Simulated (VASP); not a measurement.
Calculation: PBE GGA, VASP's PBE PAW potentials (set 64) (plane waves; VASP).

VASP ran on this input.

KPOINTS:
```
kpoints
0
G
 10 10 10
0 0 0
```

INCAR:
```
# general
SYSTEM  =Mg
PREC    =Accurate
ENCUT   =300
LREAL   =F
LASPH   =T

# electronic loop
EDIFF   =1E-8
NELM    =100
ALGO    =Normal

# smearing
ISMEAR  =0
SIGMA   =0.05

# functional
GGA     =PE

# ions
IBRION  =8
NSW     =1
ISIF    =2

# output
LWAVE   =F
LCHARG  =F

# other
LEPSILON=F
```

**POSCAR**
```
Mg
1
   -2.8181170000     2.8181170000     1.5375990000
    2.8181170000    -2.8181170000     1.5375990000
    2.8181170000     2.8181170000    -1.5375990000
Mg
2
Direct
  0.7500000000   0.2500000000   0.5000000000
  0.0000000000   0.0000000000   0.0000000000
```

POTCAR, in this order: Mg (PBE.64 set). Program: vasp_std.

Output of the run:

### OUTCAR
```
 ion  position               nearest neighbor table
   1  0.750  0.250  0.500-   2 2.92   2 2.92   2 2.92   2 2.92   2 3.64   2 3.64   2 3.64   2 3.64
  LATTYP: Found a body centered tetragonal cell.
 ALAT       =     5.6362340000
 C/A-ratio  =     0.5456121942
 Subroutine PRICEL returns:
 Original cell was already a primitive cell.
 Subroutine GETGRP returns: Found 16 space group operations
The static configuration has the point symmetry D_2d.
 The point group associated with its full space group is D_4h.
The dynamic configuration has the point symmetry D_2d.
 Subroutine INISYM returns: Found 16 space group operations
 Subroutine IBZKPT returns following result:
 Found    102 irreducible k-points:

 Following reciprocal coordinates:
            Coordinates               Weight
  0.000000  0.000000  0.000000      1.000000
  0.100000  0.000000 -0.000000      8.000000
  0.200000  0.000000 -0.000000      8.000000
  0.300000 -0.000000  0.000000      8.000000
  0.400000 -0.000000  0.000000      8.000000
  0.500000 -0.000000  0.000000      4.000000
  0.100000  0.100000 -0.000000      8.000000
  0.200000  0.100000 -0.000000     16.000000
  0.300000  0.100000 -0.000000     16.000000
  0.400000  0.100000  0.000000     16.000000
  0.500000  0.100000  0.000000     16.000000
 -0.400000  0.100000 -0.000000     16.000000
 -0.300000  0.100000  0.000000     16.000000
 -0.200000  0.100000  0.000000     16.000000
 -0.100000  0.100000  0.000000      4.000000
  0.200000  0.200000 -0.000000      8.000000
  0.300000  0.200000  0.000000     16.000000
  0.400000  0.200000  0.000000     16.000000
  0.500000  0.200000  0.000000     16.000000
 -0.400000  0.200000 -0.000000     16.000000
 -0.300000  0.200000  0.000000     16.000000
 -0.200000  0.200000  0.000000      4.000000
  0.300000  0.300000  0.000000      8.000000
...
```

OSZICAR:
```
       N       E                     dE             d eps       ncg     rms          rms(c)
DAV:   1    -0.454937296293E+00   -0.45494E+00   -0.98870E+02  1236   0.282E+02
DAV:   2    -0.245505424142E+01   -0.20001E+01   -0.18773E+01  1716   0.234E+01
DAV:   3    -0.246817465050E+01   -0.13120E-01   -0.13119E-01  1602   0.248E+00
DAV:   4    -0.246820381117E+01   -0.29161E-04   -0.29161E-04  1818   0.104E-01
DAV:   5    -0.246820388254E+01   -0.71372E-07   -0.71391E-07  1638   0.362E-03    0.846E-01
DAV:   6    -0.245665235182E+01    0.11552E-01   -0.14879E-03  1500   0.271E-01    0.540E-01
DAV:   7    -0.244604181145E+01    0.10611E-01   -0.69262E-03  1506   0.520E-01    0.314E-02
DAV:   8    -0.244606065897E+01   -0.18848E-04   -0.48419E-05  1728   0.547E-02    0.797E-03
DAV:   9    -0.244605914584E+01    0.15131E-05   -0.26969E-06  1656   0.934E-03    0.594E-04
DAV:  10    -0.244605892485E+01    0.22099E-06   -0.17579E-08  1776   0.992E-04    0.304E-04
DAV:  11    -0.244605872936E+01    0.19549E-06   -0.16577E-09  1134   0.365E-04    0.228E-05
DAV:  12    -0.244605873382E+01   -0.44526E-08   -0.47117E-11   840   0.516E-05
   1 F= -.24460587E+01 E0= -.24456449E+01  d E =-.827689E-03
 Linear response reoptimize wavefunctions
DAV:   1    -0.244605873920E+01   -0.53865E-08   -0.58774E-12  1110   0.162E-05
DAV:   2    -0.244605873920E+01   -0.56843E-13   -0.48925E-13   840   0.523E-06
 Linear response DOF=           2
 Linear response progress:
  Degree of freedom:   1/  2
       N       E                     dE             d eps       ncg     rms          rms(c)
RMM:   1    -0.235095189874E-02   -0.23510E-02    0.36443E-03  6931   0.277E-01
RMM:   2    -0.244344058748E-02   -0.92489E-04   -0.23930E-05  5218   0.306E-02    0.190E-02
RMM:   3    -0.244807892925E-02   -0.46383E-05   -0.79132E-06  5406   0.129E-02    0.108E-02
RMM:   4    -0.246696727846E-02   -0.18888E-04   -0.61931E-06  5223   0.130E-02    0.268E-03
RMM:   5    -0.246122505193E-02    0.57422E-05    0.56070E-08  5415   0.379E-03    0.137E-04
RMM:   6    -0.246122541816E-02   -0.36624E-09   -0.18157E-08  5543   0.305E-04    0.839E-05
 Linear response progress:
  Degree of freedom:   2/  2
       N       E                     dE             d eps       ncg     rms          rms(c)
RMM:   1    -0.132632407905E-02   -0.13263E-02   -0.84495E-04  3336   0.234E-01
RMM:   2    -0.132411260022E-02    0.22115E-05   -0.50523E-06  3164   0.161E-02    0.201E-02
RMM:   3    -0.129982816618E-02    0.24284E-04   -0.78376E-07  3245   0.920E-03    0.129E-02
RMM:   4    -0.128215325443E-02    0.17675E-04   -0.23938E-06  3117   0.154E-02    0.633E-04
RMM:   5    -0.128242139329E-02   -0.26814E-06   -0.13463E-08  3336   0.863E-04    0.117E-04
RMM:   6    -0.128250395282E-02   -0.82560E-07   -0.26030E-10  3275   0.116E-04    0.180E-05
RMM:   7    -0.128253931064E-02   -0.35358E-07   -0.13444E-11  3401   0.288E-05    0.300E-06
RMM:   8    -0.128254131695E-02   -0.20063E-08   -0.37908E-13  3256   0.452E-06    0.518E-07
 Linear response finished
```

OUTCAR:
```
------------------------ aborting loop because EDIFF is reached ----------------------------------------

   1 f  =    7.900821 THz    49.642320 2PiTHz  263.543011 cm-1    32.675154 meV
             X         Y         Z           dx          dy          dz
      0.000000  2.818117  0.768799     0.707107   -0.000000    0.000000
      0.000000  0.000000  0.000000    -0.707107    0.000000    0.000000

   2 f  =    7.900821 THz    49.642320 2PiTHz  263.543011 cm-1    32.675154 meV
             X         Y         Z           dx          dy          dz
      0.000000  2.818117  0.768799     0.000000    0.707107    0.000000
      0.000000  0.000000  0.000000    -0.000000   -0.707107   -0.000000

   3 f  =    0.718445 THz     4.514124 2PiTHz   23.964752 cm-1     2.971249 meV
             X         Y         Z           dx          dy          dz
      0.000000  2.818117  0.768799     0.000000    0.000000   -0.707107
      0.000000  0.000000  0.000000     0.000000    0.000000    0.707107

   4 f/i=    0.000000 THz     0.000000 2PiTHz    0.000001 cm-1     0.000000 meV
             X         Y         Z           dx          dy          dz
      0.000000  2.818117  0.768799    -0.095133   -0.371780    0.593910
      0.000000  0.000000  0.000000    -0.095133   -0.371780    0.593910

   5 f/i=    0.000000 THz     0.000000 2PiTHz    0.000002 cm-1     0.000000 meV
             X         Y         Z           dx          dy          dz
      0.000000  2.818117  0.768799     0.168259    0.569700    0.383577
      0.000000  0.000000  0.000000     0.168259    0.569700    0.383577

   6 f/i=    0.000000 THz     0.000001 2PiTHz    0.000006 cm-1     0.000001 meV
             X         Y         Z           dx          dy          dz
      0.000000  2.818117  0.768799     0.680176   -0.192929   -0.011820
      0.000000  0.000000  0.000000     0.680176   -0.192929   -0.011820

 ELASTIC MODULI CONTR FROM IONIC RELAXATION (kBar)
 Direction    XX          YY          ZZ          XY          YZ          ZX
 --------------------------------------------------------------------------------
 XX      -11078.3740  11078.3740      0.0000      0.0000      0.0000      0.0000
 YY       11078.3740 -11078.3740      0.0000      0.0000      0.0000      0.0000
 ZZ           0.0000      0.0000      0.0000      0.0000      0.0000      0.0000
 XY           0.0000      0.0000      0.0000      0.0000      0.0000      0.0000
 YZ           0.0000      0.0000      0.0000      0.0000    -88.6922      0.0000
 ZX           0.0000      0.0000      0.0000      0.0000     -0.0000    -88.4741
 --------------------------------------------------------------------------------
```
(Selected blocks of OUTCAR.)

The structure was generated: Mg was put into an ordered model structure, which need not be its known phase. Magnesium's known phase at ambient conditions is hcp, not this body-centred tetragonal cell. The cell was not relaxed at this level. The huge XX and YY terms of the ionic relaxation come from dividing by the very small force constant of the soft mode at 24 cm-1. Both that mode and these terms can shift strongly with k-mesh and smearing, so they aren't converged elastic data. The run is one of a series of settings (EDIFF = 1E-8, IBRION = 8, LEPSILON = .FALSE., NSW = 1 against the base run), some of them coarse on purpose.
